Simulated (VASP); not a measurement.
VASP input:

### INCAR
```
SYSTEM = TlCl
PREC = Accurate
ENCUT = 400
EDIFF = 1E-6
NELM = 100
ALGO = Normal
LREAL = .FALSE.
LASPH = .TRUE.
ISMEAR = 0
SIGMA = 0.05
GGA = PE
LMAXMIX = 4
LWAVE = .FALSE.
LCHARG = .FALSE.
ISIF = 2
```

POSCAR:
```
TlCl
1
    3.8400466325     0.0000000000     0.0000000000
    0.0000000000     3.8400581833     0.0000000000
    0.0000000000     0.0000000000     3.8399385512
Tl Cl
1 1
Direct
  0.0000000000   0.0000000000   0.0000000000
  0.5000000000   0.5000000000   0.5000000000
```

KPOINTS:
```
Automatic mesh
0
Gamma
5 5 5
0 0 0
```

POTCAR, in this order: Tl_d Cl (PBE.64 set). Program: vasp_std.

One choice in this input is risky. Which, and does it do harm here?

The risk: the lattice vectors carry noise near SYMPREC. Here it does no harm: the run (PBE GGA, plane waves, VASP's PBE PAW potentials (set 64)) converges to the same energy and pressure as with the safe setting.
File OSZICAR:
```
       N       E                     dE             d eps       ncg     rms          rms(c)
DAV:   1     0.838373613967E+02    0.83837E+02   -0.87646E+03   536   0.100E+03
DAV:   2    -0.309360367399E+01   -0.86931E+02   -0.85050E+02   636   0.224E+02
DAV:   3    -0.639545609855E+01   -0.33019E+01   -0.32967E+01   558   0.412E+01
DAV:   4    -0.641890136716E+01   -0.23445E-01   -0.23444E-01   612   0.414E+00
DAV:   5    -0.641920820000E+01   -0.30683E-03   -0.30683E-03   558   0.459E-01    0.321E+00
DAV:   6    -0.603459065090E+01    0.38462E+00   -0.77631E-01   564   0.519E+00    0.208E+00
DAV:   7    -0.600794842470E+01    0.26642E-01   -0.16199E-01   516   0.209E+00    0.127E+00
DAV:   8    -0.600733096079E+01    0.61746E-03   -0.22503E-02   540   0.116E+00    0.204E-01
DAV:   9    -0.600683715518E+01    0.49381E-03   -0.23552E-03   612   0.285E-01    0.100E-01
DAV:  10    -0.600703886395E+01   -0.20171E-03   -0.59620E-04   510   0.140E-01    0.334E-02
DAV:  11    -0.600703110269E+01    0.77613E-05   -0.36391E-05   618   0.462E-02    0.104E-02
DAV:  12    -0.600703132995E+01   -0.22726E-06   -0.41743E-06   522   0.160E-02
   1 F= -.60070313E+01 E0= -.60070313E+01  d E =-.120824E-15
```

The compound is TlCl in the CsCl type structure. The cell was not relaxed at this level.
